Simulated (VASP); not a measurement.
OSZICAR of a VASP run on Cu3N (atoms displaced from the space group 221 structure):

### OSZICAR
```
       N       E                     dE             d eps       ncg     rms          rms(c)
DAV:   1     0.271133469051E+03    0.27113E+03   -0.15003E+04  5160   0.215E+03
DAV:   2     0.779923485430E+01   -0.26333E+03   -0.25649E+03  5152   0.382E+02
DAV:   3    -0.218557146383E+02   -0.29655E+02   -0.28921E+02  7506   0.161E+02
DAV:   4    -0.227881163792E+02   -0.93240E+00   -0.92922E+00  7353   0.318E+01
DAV:   5    -0.227965549304E+02   -0.84386E-02   -0.84366E-02  7612   0.302E+00    0.158E+01
DAV:   6    -0.204726970408E+02    0.23239E+01   -0.51975E+01  7000   0.156E+02    0.102E+01
DAV:   7    -0.181067562495E+02    0.23659E+01   -0.11441E+01  6008   0.863E+01    0.280E+00
DAV:   8    -0.181478071911E+02   -0.41051E-01   -0.97699E-01  7315   0.843E+00    0.152E+00
DAV:   9    -0.181235693524E+02    0.24238E-01   -0.58206E-02  8010   0.776E+00    0.481E-01
DAV:  10    -0.181206334310E+02    0.29359E-02   -0.14989E-02  7705   0.610E+00    0.226E-01
DAV:  11    -0.181203097920E+02    0.32364E-03   -0.67572E-03  7255   0.139E+00    0.122E-01
DAV:  12    -0.181200990164E+02    0.21078E-03   -0.17248E-03  8314   0.905E-01    0.553E-02
DAV:  13    -0.181200826058E+02    0.16411E-04   -0.19893E-04  7666   0.513E-01    0.391E-02
DAV:  14    -0.181200679649E+02    0.14641E-04   -0.13794E-04  8918   0.241E-01    0.912E-03
DAV:  15    -0.181200676541E+02    0.31084E-06   -0.16340E-05  7823   0.103E-01    0.312E-03
DAV:  16    -0.181200680304E+02   -0.37634E-06   -0.16711E-06  3903   0.384E-02
   1 F= -.18120068E+02 E0= -.18117727E+02  d E =-.468277E-02
```

### Question
Which electronic solver shows in the log?

### Answer
It is blocked Davidson (ALGO = Normal, or the opening steps of other solvers). The INCAR had ALGO = Normal.

### Question
Can the final energy be trusted as converged?

### Answer
The calculation finished and met its thresholds. It stopped with EDIFF = 1E-6, NELM = 100 (PBE GGA, plane waves, VASP's PBE PAW potentials (set 64)).

The structure comes from a computed database's Cu3N entry; how it stands against other phases isn't given here. The cell was not relaxed at this level.
